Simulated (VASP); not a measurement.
Calculation: optB88-vdW, VASP's PBE PAW potentials (set 64) (plane waves; VASP 6.6.1).

Input for VASP

POSCAR:
```
NiSi2
1
    0.0000000000     2.6949412397     2.6949412397
    2.6949412397    -0.0000000000     2.6949412397
    2.6949412397     2.6949412397     0.0000000000
Si Ni
2 1
Direct
  0.2500000000   0.2500000000   0.2500000000
  0.7500000000   0.7500000000   0.7500000000
  0.0000000000   0.0000000000   0.0000000000
```

INCAR:
```
! general
SYSTEM   = NiSi2
PREC     = Accurate
ENCUT    = 520   ! plane-wave cut-off (eV)
LREAL    = .False.   ! projection in real space or not
LASPH    = .True.   ! aspherical one-centre terms

! electronic loop
EDIFF    = 1E-6   ! SCF stop (eV)
NELM     = 100   ! most electronic steps
ALGO     = Normal   ! blocked Davidson
LMAXMIX  = 4   ! l cut-off of mixed one-centre charges

! smearing
ISMEAR   = 1   ! Methfessel-Paxton
SIGMA    = 0.1   ! width (eV)

! functional
GGA      = BO
LUSE_VDW = .True.
AGGAC    = 0.0
PARAM1   = 0.1833333333
PARAM2   = 0.22

! ions
IBRION   = 2
NSW      = 60   ! most ionic steps
ISIF     = 3   ! ions, shape and volume
EDIFFG   = -0.02

! output
LWAVE    = .False.
LCHARG   = .False.
```

KPOINTS:
```
Regular mesh
0
G
  9 9 9
0 0 0
```

POTCAR, in this order: Si Ni (PBE.64 set). Program: vasp_std.

Output

File OUTCAR:
```
 ion  position               nearest neighbor table
   1  0.250  0.250  0.250-   3 2.33   3 2.33   3 2.33   3 2.33   2 2.69   2 2.69   2 2.69   2 2.69
                             2 2.69   2 2.69
   2  0.750  0.750  0.750-   3 2.33   3 2.33   3 2.33   3 2.33   1 2.69   1 2.69   1 2.69   1 2.69
                             1 2.69   1 2.69
   3  0.000  0.000  0.000-   2 2.33   2 2.33   2 2.33   1 2.33   2 2.33   1 2.33   1 2.33   1 2.33
  LATTYP: Found a face centered cubic cell.
 ALAT       =     5.3898824794
 Subroutine PRICEL returns:
 Original cell was already a primitive cell.
 Subroutine GETGRP returns: Found 48 space group operations
The static configuration has the point symmetry O_h .
The dynamic configuration has the point symmetry O_h .
 Subroutine INISYM returns: Found 48 space group operations
 Subroutine IBZKPT returns following result:
 Found     35 irreducible k-points:

 Following reciprocal coordinates:
            Coordinates               Weight
  0.000000  0.000000  0.000000      1.000000
  0.111111  0.000000  0.000000      8.000000
  0.222222  0.000000  0.000000      8.000000
  0.333333  0.000000  0.000000      8.000000
  0.444444  0.000000  0.000000      8.000000
  0.111111  0.111111  0.000000      6.000000
  0.222222  0.111111  0.000000     24.000000
  0.333333  0.111111  0.000000     24.000000
  0.444444  0.111111  0.000000     24.000000
 -0.444444  0.111111  0.000000     24.000000
 -0.333333  0.111111  0.000000     24.000000
 -0.222222  0.111111  0.000000     24.000000
 -0.111111  0.111111  0.000000     12.000000
  0.222222  0.222222  0.000000      6.000000
  0.333333  0.222222  0.000000     24.000000
  0.444444  0.222222  0.000000     24.000000
 -0.444444  0.222222  0.000000     24.000000
 -0.333333  0.222222  0.000000     24.000000
 -0.222222  0.222222  0.000000     12.000000
  0.333333  0.333333  0.000000      6.000000
  0.444444  0.333333  0.000000     24.000000
 -0.444444  0.333333  0.000000     24.000000
 -0.333333  0.333333  0.000000     12.000000
  0.444444  0.444444  0.000000      6.000000
 -0.444444  0.444444  0.000000     12.000000
  0.333333  0.222222  0.111111     24.000000
  0.444444  0.222222  0.111111     48.000000
 -0.444444  0.222222  0.111111     48.000000
  0.444444  0.333333  0.111111     24.000000
 -0.444444  0.333333  0.111111     48.000000
 -0.333333  0.333333  0.111111     48.000000
 -0.222222  0.333333  0.111111     24.000000
 -0.444444  0.444444  0.111111     24.000000
 -0.333333  0.444444  0.111111     24.000000
 -0.333333  0.444444  0.222222     24.000000
   k-points           NKPTS =     35   k-points in BZ     NKDIM =     35   number of bands    NBANDS=     13
   number of dos      NEDOS =    301   number of ions     NIONS =      3
   total plane-waves  NPLWV =  21952
   dimension x,y,z NGX =    28 NGY =   28 NGZ =   28
   dimension x,y,z NGXF=    56 NGYF=   56 NGZF=   56
   ions per type =               2   1
   PREC   = accura    normal or accurate (medium, high low for compatibility)
   ISTART =      0    job   : 0-new  1-cont  2-samecut
   ICHARG =      2    charge: 1-file 2-atom 10-const
   ISPIN  =      1    spin polarized calculation?
   LNONCOLLINEAR =      F non collinear calculations
   LSORBIT =      F    spin-orbit coupling
   INIWAV =      1    electr: 0-lowe 1-rand  2-diag
   ENCUT  =  520.0 eV  38.22 Ry    6.18 a.u.   7.09  7.09  7.09*2*pi/ulx,y,z
   NELM   =    100;   NELMIN=  2; NELMDL= -5     # of ELM steps
   EDIFF  = 0.1E-05   stopping-criterion for ELM
   LREAL  =      F    real-space projection
   NLSPLINE    = F    spline interpolate recip. space projectors
   LMAXMIX     =    4 max onsite mixed and CHGCAR
   VOSKOWN=      0    Vosko Wilk Nusair interpolation
   EDIFFG = -.2E-01   stopping-criterion for IOM
...
```

### OSZICAR
```
       N       E                     dE             d eps       ncg     rms          rms(c)
DAV:   1     0.771925307262E+02    0.77193E+02   -0.79517E+03   910   0.141E+03
DAV:   2    -0.909211865880E+01   -0.86285E+02   -0.80745E+02   945   0.250E+02
DAV:   3    -0.132512615494E+02   -0.41591E+01   -0.40737E+01  1199   0.627E+01
DAV:   4    -0.133325126677E+02   -0.81251E-01   -0.81132E-01  1066   0.820E+00
DAV:   5    -0.133346602206E+02   -0.21476E-02   -0.21453E-02  1183   0.142E+00    0.148E+01
DAV:   6    -0.168681409970E+02   -0.35335E+01   -0.40429E+01  1016   0.162E+02    0.213E+01
DAV:   7    -0.117706251969E+02    0.50975E+01   -0.12888E+01  1108   0.105E+02    0.308E+00
DAV:   8    -0.117710281684E+02   -0.40297E-03   -0.17149E+00  1372   0.211E+01    0.256E+00
DAV:   9    -0.117224483098E+02    0.48580E-01   -0.23177E-01  1113   0.108E+01    0.424E-01
DAV:  10    -0.117225111059E+02   -0.62796E-04   -0.69893E-03  1177   0.110E+00    0.233E-01
DAV:  11    -0.117225420623E+02   -0.30956E-04   -0.56821E-04  1279   0.346E-01    0.304E-02
DAV:  12    -0.117225589645E+02   -0.16902E-04   -0.44706E-05  1251   0.120E-01    0.184E-02
DAV:  13    -0.117225547839E+02    0.41806E-05   -0.13407E-05  1172   0.943E-02    0.671E-03
DAV:  14    -0.117225550002E+02   -0.21625E-06   -0.12329E-06   683   0.969E-03
   1 F= -.11722555E+02 E0= -.11722852E+02  d E =-.117226E+02
       N       E                     dE             d eps       ncg     rms          rms(c)
DAV:   1    -0.134301580478E+02   -0.17076E+01   -0.16640E+01   960   0.916E+01    0.121E+01
DAV:   2    -0.161869068490E+02   -0.27567E+01   -0.28884E+01  1235   0.149E+02    0.197E+01
DAV:   3    -0.118588207306E+02    0.43281E+01   -0.17778E+01  1038   0.918E+01    0.416E+00
DAV:   4    -0.117812773106E+02    0.77543E-01   -0.75269E-01  1162   0.144E+01    0.227E+00
DAV:   5    -0.117460899589E+02    0.35187E-01   -0.38247E-02  1445   0.311E+00    0.810E-01
DAV:   6    -0.117401806065E+02    0.59094E-02   -0.10525E-02  1234   0.252E+00    0.128E-01
DAV:   7    -0.117402856254E+02   -0.10502E-03   -0.14492E-03  1057   0.373E-01    0.609E-02
DAV:   8    -0.117402870223E+02   -0.13969E-05   -0.47790E-05  1141   0.573E-02    0.160E-02
DAV:   9    -0.117402856347E+02    0.13876E-05   -0.74701E-06  1097   0.411E-02    0.107E-02
DAV:  10    -0.117402849716E+02    0.66312E-06   -0.36981E-07   595   0.914E-03
   2 F= -.11740285E+02 E0= -.11740471E+02  d E =-.177300E-01
       N       E                     dE             d eps       ncg     rms          rms(c)
DAV:   1    -0.121068158028E+02   -0.36653E+00   -0.30193E+00  1020   0.376E+01    0.596E+00
DAV:   2    -0.130360778974E+02   -0.92926E+00   -0.89763E+00  1066   0.768E+01    0.974E+00
DAV:   3    -0.117565026729E+02    0.12796E+01   -0.33445E+00  1103   0.544E+01    0.641E-01
DAV:   4    -0.117656058568E+02   -0.91032E-02   -0.22226E-01  1252   0.503E+00    0.727E-01
DAV:   5    -0.117606272250E+02    0.49786E-02   -0.16630E-02  1132   0.288E+00    0.139E-01
DAV:   6    -0.117606319644E+02   -0.47393E-05   -0.67973E-04  1075   0.266E-01    0.822E-02
DAV:   7    -0.117606335954E+02   -0.16310E-05   -0.13813E-04  1165   0.208E-01    0.116E-02
DAV:   8    -0.117606337609E+02   -0.16555E-06   -0.64857E-06  1037   0.360E-02
   3 F= -.11760634E+02 E0= -.11760905E+02  d E =-.380788E-01
       N       E                     dE             d eps       ncg     rms          rms(c)
DAV:   1    -0.117614275911E+02   -0.79400E-03   -0.78224E-03  1005   0.193E+00    0.279E-01
DAV:   2    -0.117631280669E+02   -0.17005E-02   -0.19123E-02  1117   0.364E+00    0.430E-01
DAV:   3    -0.117605734531E+02    0.25546E-02   -0.87392E-03  1099   0.248E+00    0.441E-02
DAV:   4    -0.117605580937E+02    0.15359E-04   -0.20839E-04   960   0.120E-01    0.152E-02
DAV:   5    -0.117605550001E+02    0.30935E-05   -0.10533E-05  1194   0.720E-02    0.416E-03
DAV:   6    -0.117605548995E+02    0.10061E-06   -0.97970E-07   580   0.133E-02
   4 F= -.11760555E+02 E0= -.11760820E+02  d E =-.379999E-01
       N       E                     dE             d eps       ncg     rms          rms(c)
DAV:   1    -0.117640251583E+02   -0.34702E-02   -0.31860E-02  1010   0.392E+00    0.556E-01
DAV:   2    -0.117708163766E+02   -0.67912E-02   -0.76438E-02  1112   0.725E+00    0.853E-01
DAV:   3    -0.117606504307E+02    0.10166E-01   -0.33857E-02  1086   0.499E+00    0.807E-02
DAV:   4    -0.117606243234E+02    0.26107E-04   -0.93532E-04   965   0.208E-01    0.407E-02
DAV:   5    -0.117606008521E+02    0.23471E-04   -0.47888E-05  1211   0.171E-01    0.112E-02
DAV:   6    -0.117606003596E+02    0.49254E-06   -0.86988E-06  1376   0.443E-02
   5 F= -.11760600E+02 E0= -.11760878E+02  d E =-.454600E-04
       N       E                     dE             d eps       ncg     rms          rms(c)
DAV:   1    -0.117611668116E+02   -0.56596E-03   -0.48999E-03  1010   0.154E+00    0.217E-01
DAV:   2    -0.117621930586E+02   -0.10262E-02   -0.11618E-02  1122   0.284E+00    0.334E-01
DAV:   3    -0.117606461957E+02    0.15469E-02   -0.52873E-03  1086   0.194E+00    0.346E-02
DAV:   4    -0.117606365873E+02    0.96084E-05   -0.13048E-04   955   0.944E-02    0.121E-02
DAV:   5    -0.117606346253E+02    0.19620E-05   -0.65259E-06  1098   0.570E-02    0.334E-03
DAV:   6    -0.117606345444E+02    0.80963E-07   -0.64677E-07   555   0.108E-02
   6 F= -.11760635E+02 E0= -.11760907E+02  d E =-.796448E-04
```

File OUTCAR:
```
------------------------ aborting loop because EDIFF is reached ----------------------------------------
  FORCE on cell =-STRESS in cart. coord.  units (eV):
  Direction    XX          YY          ZZ          XY          YZ          ZX
  --------------------------------------------------------------------------------------
  Total       -0.0019348     -0.0019348     -0.0019348      0.0000000     -0.0000000      0.0000000
  in kB       -0.0756739     -0.0756739     -0.0756739      0.0000000     -0.0000000      0.0000000
  external PRESSURE =      -0.0756739 kB  Pullay stress =       0.0000000 kB
  volume of cell :       40.96
      direct lattice vectors                 reciprocal lattice vectors
    -0.000000000  2.736069069  2.736069069    -0.182743925  0.182743925  0.182743925
     2.736069069 -0.000000000  2.736069069     0.182743925 -0.182743925  0.182743925
     2.736069069  2.736069069  0.000000000     0.182743925  0.182743925 -0.182743925
 POSITION                                       TOTAL-FORCE (eV/Angst)
 -----------------------------------------------------------------------------------
      1.36803      1.36803      1.36803         0.000000      0.000000     -0.000000
      4.10410      4.10410      4.10410        -0.000000     -0.000000      0.000000
      0.00000      0.00000      0.00000         0.000000      0.000000     -0.000000
 -----------------------------------------------------------------------------------
    total drift:                               -0.000000     -0.000000      0.000000
  FREE ENERGIE OF THE ION-ELECTRON SYSTEM (eV)
  ---------------------------------------------------
  free  energy   TOTEN  =       -11.7606345444 eV

  energy  without entropy=      -11.7614528324  energy(sigma->0) =      -11.76090731

 reached required accuracy - stopping structural energy minimisation
```
(Selected blocks of OUTCAR.)

### CONTCAR
```
NiSi2
   1.00000000000000
    -0.0000000000000000    2.7360690690953420    2.7360690690953420
     2.7360690690953420   -0.0000000000000000    2.7360690690953420
     2.7360690690953420    2.7360690690953420    0.0000000000000000
  Si              Ni
     2     1
Direct
     0.2500000000000000    0.2500000000000000    0.2500000000000000
     0.7500000000000000    0.7500000000000000    0.7500000000000000
     0.0000000000000000    0.0000000000000000    0.0000000000000000
```

Energy and stress use the plane-wave basis of the starting cell.

The compound is NiSi2 in the fluorite structure. This run relaxes it. Symmetry was kept, so distortions that lower it aren't found. The run is not spin-polarised, so no magnetic state was tried.
